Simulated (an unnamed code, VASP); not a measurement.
# MnTlF3 in two plane-wave programs

Wanted: the spread between two codes on one cell, functional and k mesh. The cell is generated by rule, not measured, and may not be a known phase. The two relaxations start from unlike cells of this crystal (the structure described is the unnamed code's start), so only their ends are compared.

Calculated with the unnamed code; plane waves, with VASP 6.6.1 beside it; LDA.

The structure was built from a prototype and need not be the compound's stable phase.

**1. Set-up**

The structure is cubic, space group Pm-3m (No. 221). The conventional cell has a = 4.217 Å, b = 4.217 Å, c = 4.217 Å, α = 90.00°, β = 90.00°, γ = 90.00°. Tl has 12 F at 2.98 Å nearest. Mn has 6 F at 2.11 Å nearest. Nearest to F lie 2 Mn at 2.11 Å. Farther neighbours and most contacts between anions are not listed.

As a file:

```
Tl Mn F
1.0
     4.21740    0.00000    0.00000
     0.00000    4.21740    0.00000
     0.00000    0.00000    4.21740
Tl Mn F
1 1 3
Direct
  0.00000 0.00000 0.00000
  0.50000 0.50000 0.50000
  0.50000 0.50000 0.00000
  0.50000 0.00000 0.50000
  0.00000 0.50000 0.50000
```

**2. VASP: relaxation of cell and atoms, LDA**

The relaxed volume is the usual yardstick between codes: in a stiff, nearly cubic crystal its relative difference is about their pressure difference at one cell divided by the bulk modulus.

Lines of VASP's logs that name or quote its potential files are left out.

File INCAR:

```
SYSTEM = MnTlF3
PREC = Accurate
ENCUT = 600
EDIFF = 1E-07
NELM = 120
ISMEAR = -1
SIGMA = 0.02
LREAL = .FALSE.
ALGO = Normal
GGA = PW92
NBANDS = 29
LASPH = .TRUE.
LORBIT = 11
LWAVE = .FALSE.
LCHARG = .FALSE.
ISIF = 3
IBRION = 2
NSW = 80
EDIFFG = -0.005
GGA_COMPAT = .FALSE.
NELMIN = 4
KPAR = 2
```

File POSCAR:

```
MnTlF3
1.0
    3.9514164336      0.0000000000      0.0000000000
    0.0000000000      3.9514164336      0.0000000000
    0.0000000000      0.0000000000      3.9514164336
Tl Mn F
1 1 3
Direct
    0.0000000000      0.0000000000      0.0000000000
    0.5000000000      0.5000000000      0.5000000000
    0.5000000000      0.5000000000      0.0000000000
    0.5000000000      0.0000000000      0.5000000000
    0.0000000000      0.5000000000      0.5000000000
```

File KPOINTS:

```
Automatic mesh
0
Gamma
6 6 6
0 0 0
```

Potentials, in the order of the species: Tl_d, Mn_pv and F (LDA family, release 64).

Command:

```
$ mpirun -np 2 vasp_std
```

Numbers of over 12 decimals in the logs are rounded to 6 here.

The log of the run:

```text
[banner, memory and clock lines left out]
running    2 mpi-ranks, on    1 nodes
 distrk:  each k-point on    1 cores,    2 groups
 distr:  one band on    1 cores,    1 groups

 POSCAR found type information on POSCAR TlMnF
 POSCAR found :  3 types and       5 ions
|                                                                             |
|               ----> ADVICE to this user running VASP <----                  |
|                                                                             |
|     You enforced a specific xc type in the INCAR file but a different       |
|     [... a line on the potential file left out ...]
|     I HOPE YOU KNOW WHAT YOU ARE DOING!                                     |
|                                                                             |

 LDA part: xc-table for (Slater(with rela. corr.)+PW92), standard interpolation
 POSCAR, INCAR and KPOINTS ok, starting setup
 FFT: planning ... GRIDC
 FFT: planning ... GRID_SOFT
 FFT: planning ... GRID
 WAVECAR not read
 entering main loop
       N       E                     dE             d eps       ncg     rms          rms(c)
DAV:   1     0.525269126014E+03    0.52527E+03   -0.28906E+04  1160   0.195E+03
DAV:   2     0.113169418213E+02   -0.51395E+03   -0.48353E+03  1239   0.511E+02
DAV:   3    -0.300517144401E+02   -0.41369E+02   -0.40543E+02  1290   0.147E+02
DAV:   4    -0.307934231463E+02   -0.74171E+00   -0.73957E+00  1223   0.204E+01
DAV:   5    -0.308022657298E+02   -0.88426E-02   -0.88399E-02  1266   0.237E+00    0.175E+01
DAV:   6    -0.287686656001E+02    0.20336E+01   -0.23159E+01  1352   0.444E+01    0.131E+01
DAV:   7    -0.278590852508E+02    0.90958E+00   -0.59108E+00  1272   0.266E+01    0.740E+00
DAV:   8    -0.278028036224E+02    0.56282E-01   -0.28633E-01  1225   0.401E+00    0.103E+00
DAV:   9    -0.278006106217E+02    0.21930E-02   -0.20932E-02  1188   0.115E+00    0.177E-01
DAV:  10    -0.278005163866E+02    0.94235E-04   -0.17026E-03  1170   0.361E-01    0.114E-01
DAV:  11    -0.278005444082E+02   -0.28022E-04   -0.11167E-04  1190   0.104E-01    0.427E-02
DAV:  12    -0.278005430535E+02    0.13547E-05   -0.26434E-05  1191   0.494E-02    0.774E-03
DAV:  13    -0.278005432160E+02   -0.16249E-06   -0.37432E-06  1200   0.163E-02    0.382E-03
DAV:  14    -0.278005431242E+02    0.91758E-07   -0.15726E-06  1222   0.104E-02    0.307E-03
DAV:  15    -0.278005430869E+02    0.37339E-07   -0.14768E-07   707   0.339E-03
   1 F= -.27800543E+02 E0= -.27795633E+02  d E =-.278005E+02
 curvature:   0.00 expect dE= 0.000E+00 dE for cont linesearch  0.000E+00
 trial: gam= 0.00000 g(F)=  0.000E+00 g(S)=  0.360E-04 ort = 0.000E+00 (trialstep = 0.100E+01)
 search vector abs. value=  0.360E-04
 bond charge predicted
       N       E                     dE             d eps       ncg     rms          rms(c)
DAV:   1    -0.278011658484E+02   -0.62272E-03   -0.12142E-02  1160   0.101E+00    0.179E-01
DAV:   2    -0.278005969930E+02    0.56886E-03   -0.21223E-03  1200   0.384E-01    0.517E-02
DAV:   3    -0.278005659381E+02    0.31055E-04   -0.12892E-04  1180   0.869E-02    0.287E-02
DAV:   4    -0.278005596783E+02    0.62598E-05   -0.14200E-05  1247   0.425E-02    0.170E-02
DAV:   5    -0.278005577314E+02    0.19469E-05   -0.35642E-06  1195   0.181E-02    0.749E-03
DAV:   6    -0.278005576127E+02    0.11867E-06   -0.11196E-06  1170   0.750E-03    0.213E-03
DAV:   7    -0.278005575654E+02    0.47330E-07   -0.10673E-07   628   0.237E-03
   2 F= -.27800558E+02 E0= -.27795630E+02  d E =-.144785E-04
 trial-energy change:   -0.000014  1 .order   -0.000012   -0.000036    0.000013
 step:   0.7956(harm=  0.7377)  dis= 0.00000  next Energy=   -27.800559 (dE=-0.158E-04)
 reached required accuracy - stopping structural energy minimisation
```

Parts of OUTCAR (step 2):

```text
ion  position               nearest neighbor table
   1  0.000  0.000  0.000-   3 2.79   4 2.79   5 2.79   4 2.79   5 2.79   3 2.79   5 2.79   5 2.79
                             3 2.79   4 2.79   4 2.79   3 2.79   2 3.42   2 3.42   2 3.42   2 3.42
   2  0.500  0.500  0.500-   3 1.98   4 1.98   5 1.98   3 1.98   4 1.98   5 1.98   1 3.42   1 3.42
                             1 3.42   1 3.42   1 3.42   1 3.42   1 3.42   1 3.42
   3  0.500  0.500  0.000-   2 1.98   2 1.98   1 2.79   1 2.79   1 2.79   1 2.79
   4  0.500  0.000  0.500-   2 1.98   2 1.98   1 2.79   1 2.79   1 2.79   1 2.79
   5  0.000  0.500  0.500-   2 1.98   2 1.98   1 2.79   1 2.79   1 2.79   1 2.79

  LATTYP: Found a simple cubic cell.
 ALAT       =     3.9514164336

 Subroutine GETGRP returns: Found 48 space group operations
 (whereof 48 operations were pure point group operations)

The static configuration has the point symmetry O_h .

 Found     20 irreducible k-points:

   k-points           NKPTS =     20   k-points in BZ     NKDIM =     20   number of bands    NBANDS=     29

   dimension x,y,z NGX =    32 NGY =   32 NGZ =   32
   dimension x,y,z NGXF=    64 NGYF=   64 NGZF=   64

   ENCUT  =  600.0 eV  44.10 Ry    6.64 a.u.   7.89  7.89  7.89*2*pi/ulx,y,z

   NELECT =      47.0000    total number of electrons

 k-points in reciprocal lattice and weights: Automatic mesh
   0.00000000  0.00000000  0.00000000       0.005
   0.16666667  0.00000000  0.00000000       0.028
   0.33333333  0.00000000  0.00000000       0.028
   0.50000000  0.00000000  0.00000000       0.014
   0.16666667  0.16666667  0.00000000       0.056
   0.33333333  0.16666667  0.00000000       0.111
   0.50000000  0.16666667  0.00000000       0.056
   0.33333333  0.33333333  0.00000000       0.056
   0.50000000  0.33333333  0.00000000       0.056
[...]
0.50000000  0.50000000  0.33333333       0.028
   0.50000000  0.50000000  0.50000000       0.005

 average (electrostatic) potential at core
       1 -83.0838       2 -68.8540       3 -74.7032       4 -74.7032       5 -74.7032

 E-fermi :   6.6074

 k-point     1 :       0.0000    0.0000    0.0000
  band No.  band energies     occupation
    ...
     22       5.7344      2.00000
     23       5.7345      2.00000
     24       5.7345      2.00000
     25       6.4994      1.99104
     26       6.4994      1.99103
     27      12.6002      0.00000
     28      12.6002      0.00000
     29      12.6002      0.00000

 k-point     2 :       0.1667    0.0000    0.0000
  band No.  band energies     occupation
    ...
     21       1.4900      2.00000
     22       5.7311      2.00000
     23       5.9062      2.00000
     24       5.9063      2.00000
     25       6.5017      1.98994
     26       6.8422      0.00002
     27      10.7885      0.00000
     28      12.5144      0.00000
     29      12.5144      0.00000

 k-point     3 :       0.3333    0.0000    0.0000
  band No.  band energies     occupation
    ...
     21       2.7576      2.00000
     22       5.7243      2.00000
     23       6.2375      2.00000
     24       6.2375      2.00000
     25       6.5061      1.98749
     26       7.2457      0.00000
     27       8.8544      0.00000
     28      12.3424      0.00000
     29      12.3424      0.00000

  Total       -0.0125328     -0.0125328     -0.0125328     -0.0000000      0.0000000     -0.0000000
  in kB       -0.3251303     -0.3251303     -0.3251303     -0.0000000      0.0000000     -0.0000000
  external PRESSURE =      -0.3251303 kB  Pullay stress =       0.0000000 kB

  energy-cutoff  :      600.00
  volume of cell :       61.76
      direct lattice vectors                 reciprocal lattice vectors
     3.952760055  0.000000000  0.000000000     0.252987782  0.000000000  0.000000000
    -0.000000000  3.952760055 -0.000000000    -0.000000000  0.252987782  0.000000000
    -0.000000000 -0.000000000  3.952760055    -0.000000000  0.000000000  0.252987782

 POSITION                                       TOTAL-FORCE (eV/Angst)
 -----------------------------------------------------------------------------------
      0.00000      0.00000      0.00000        -0.000000     -0.000000      0.000000
      1.97638      1.97638      1.97638         0.000000     -0.000000      0.000000
      1.97638      1.97638      0.00000        -0.000000     -0.000000      0.000000
      1.97638     -0.00000      1.97638        -0.000000      0.000000      0.000000
     -0.00000      1.97638      1.97638         0.000000     -0.000000      0.000000
 -----------------------------------------------------------------------------------
    total drift:                                0.000000     -0.000000     -0.000000

  FREE ENERGIE OF THE ION-ELECTRON SYSTEM (eV)
  ---------------------------------------------------
  free  energy   TOTEN  =       -27.8005575654 eV

  energy  without entropy=      -27.7907033182  energy(sigma->0) =      -27.79563044

 reached required accuracy - stopping structural energy minimisation

 total charge
# of ion       s       p       d       tot
------------------------------------------
    1        1.348   0.129   9.682  11.159
    2        0.206   6.223   5.195  11.624
    3        1.723   4.338   0.000   6.061
    4        1.723   4.338   0.000   6.061
    5        1.723   4.338   0.000   6.061
--------------------------------------------------
tot          6.724  19.365  14.877  40.967

[... 3 further parts left out ...]
```

CONTCAR:

```
MnTlF3
   1.00000000000000
     3.9527600546636430    0.0000000000000000    0.0000000000000000
    -0.0000000000000000    3.9527600546636430   -0.0000000000000000
    -0.0000000000000000   -0.0000000000000000    3.9527600546636430
  Tl              Mn              F
     1     1     3
Direct
     0.0000000000000000    0.0000000000000000    0.0000000000000000
     0.5000000000000000    0.5000000000000000    0.5000000000000000
     0.5000000000000000    0.5000000000000000    0.0000000000000000
     0.5000000000000000    0.0000000000000000    0.5000000000000000
     0.0000000000000000    0.5000000000000000    0.5000000000000000
```

This run has no spin polarisation, so a moment on Mn, if there is one, isn't seen. Its electron count is odd, so without a moment it is a metal by construction. Oxides and halides of Mn are often magnetic insulators, and a metal at this level, without U or exact exchange, may be an artefact.

(Continued in part 2 of 2.)

[Lines on the potential files, build, host, timing and source positions are cut from VASP's logs without a mark.]

[Logs are printed without paths, hosts, clocks, repeated set-up lines and the standing remarks that a program may print on its own settings, such as how far it seeks lower states.]

[Hosts, paths, dates, database ids (printed as entryN), source tags and the programs' standing remarks are cut or masked in the printed files.]

[VASP runs that did not converge can be left out without a line of their own.]
